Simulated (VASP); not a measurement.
These are revTPSS meta-GGA, VASP's PBE PAW potentials (set 64) (plane waves; VASP) values and carry that method's errors.

VASP ran on this input.

File POSCAR:
```
Yb
1.0
  0.0000000000   2.7400000000   2.7400000000
  2.7400000000   0.0000000000   2.7400000000
  2.7400000000   2.7400000000   0.0000000000
Yb
1
Direct
  0.0000000000   0.0000000000   0.0000000000
```

**KPOINTS**
```
Automatic mesh
0
Gamma
10 10 10
0 0 0
```

### INCAR
```
# general
SYSTEM   =  Yb
PREC     =  Accurate
ENCUT    =  520
LREAL    =  .FALSE.
LASPH    =  .TRUE.

# electronic loop
EDIFF    =  1E-6   # SCF stop (eV)
NELM     =  100
ALGO     =  Normal   # blocked Davidson
LMAXMIX  =  6   # l cut-off of mixed one-centre charges
LMIXTAU  =  .TRUE.

# smearing
ISMEAR   =  1   # Methfessel-Paxton
SIGMA    =  0.1   # width (eV)

# functional
METAGGA  =  RTPSS

# ions
IBRION   =  2   # conjugate gradients
NSW      =  60
ISIF     =  3
EDIFFG   =  -0.01

# output
LWAVE    =  .FALSE.
LCHARG   =  .FALSE.
```

POTCAR, in this order: Yb_2 (PBE.64 set). Program: vasp_std.

The 4f electrons are frozen in the core of the lanthanide potential, so the 4f bands are missing. Yb is divalent here, with a full 4f shell that carries no moment. The zero of the total energy is set by the code and potential, so its positive sign doesn't mean that the crystal is unbound. Energy and stress use the plane-wave basis of the starting cell.

Problem. What does the run give for the energy per atom (σ→0), volume per atom, band gap (on the k-mesh)?

Solution. 
| Quantity | Value |
|---|---|
| energy per atom (σ→0) | 34220 meV/atom |
| band gap (on the k-mesh) | none (metal, semimetal or under 0.01 eV) |
| volume per atom | 37.60 Å³/atom |

File OSZICAR:
```
...
DAV:   1     0.342185003729E+02   -0.10085E-02   -0.19640E-02   752   0.120E+00    0.143E-01
DAV:   2     0.342191576094E+02    0.65724E-03   -0.54812E-04   752   0.218E-01    0.847E-02
DAV:   3     0.342194707332E+02    0.31312E-03   -0.77513E-04   840   0.226E-01    0.308E-02
DAV:   4     0.342194736838E+02    0.29507E-05   -0.43752E-05   760   0.648E-02    0.101E-02
DAV:   5     0.342194740574E+02    0.37357E-06   -0.33128E-05   800   0.599E-02    0.638E-03
DAV:   6     0.342194635620E+02   -0.10495E-04   -0.71606E-06   768   0.281E-02    0.618E-04
DAV:   7     0.342194633349E+02   -0.22712E-06   -0.30238E-08   424   0.176E-03
   4 F= 0.34219463E+02 E0= 0.34219587E+02  d E =-.143894E-01
```

The compound is Yb in the fcc structure. This run relaxes it. Symmetry was kept, so distortions that lower it aren't found.
